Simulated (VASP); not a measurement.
Write the native input for VASP 6.6.1 that does the following.

- Task: single point
- Functional: PBE
- Potentials or basis: VASP PAW PBE potentials, release 64 (Cd, C, P)
- Cutoff: 520 eV
- k mesh: 9 × 9 × 2
- Occupations: methfessel-paxton, width 0.5 eV
- Spin: no spin polarisation
- Dipole correction: no
- Further INCAR settings: ALGO = Normal; EDIFF = 1e-07; NBANDS = 21

The structure of CdP2C lies in POSCAR:

```
CdP2C
1.0
    2.8780504675      0.0000000000      0.0000000000
   -1.4390252338      2.4924648183      0.0000000000
    0.0000000000      0.0000000000      8.9238033731
Cd C P
1 1 2
Direct
    0.3333333333      0.6666666667      0.0895394088
    0.6666666667      0.3333333333      0.5155916076
    0.3333333333      0.6666666667      0.4212765494
    0.6666666667      0.3333333333      0.7235924341
```

The cell was built by a generator and needn't be a form met in nature.

One way to write it, as run:

INCAR

```
ALGO     = Normal         # electronic algorithm
EDIFF    = 1E-7           # SCF threshold, eV
ENCUT    = 520            # plane-wave cutoff, eV
GGA      = PE             # functional
ISIF     = 2              # what is computed and relaxed
ISMEAR   = 1              # smearing method
LASPH    = True           # aspherical terms in the spheres
LCHARG   = True           # write CHGCAR
LELF     = True           # ELF
LREAL    = False          # projectors in reciprocal space
LVHAR    = True         
LWAVE    = False          # write WAVECAR
NBANDS   = 21             # bands
NELM     = 100            # most SCF steps
PREC     = Accurate       # precision mode
SIGMA    = 0.5            # smearing width, eV
```

KPOINTS

```
k-points
0
Gamma
  9 9 2
```

Potentials or basis: VASP PAW PBE potentials, release 64 (Cd, C, P).

Launch:

```sh
$ cat potpaw_PBE.64/Cd/POTCAR potpaw_PBE.64/C/POTCAR potpaw_PBE.64/P/POTCAR > POTCAR
$ mpirun -np 1 vasp_std > vasp.out
```

Results of the run:

| Item | Value |
| --- | --- |
| Pressure | 1.7 GPa |
| Largest force | 0.291 eV/Å |
| Band gap on the k mesh | none (metal or under the smearing width) |

It took 16 s on 1 thread of Intel(R) Xeon(R) 6975P-C (Granite Rapids), with other jobs on the host, peak memory 0.19 GiB.
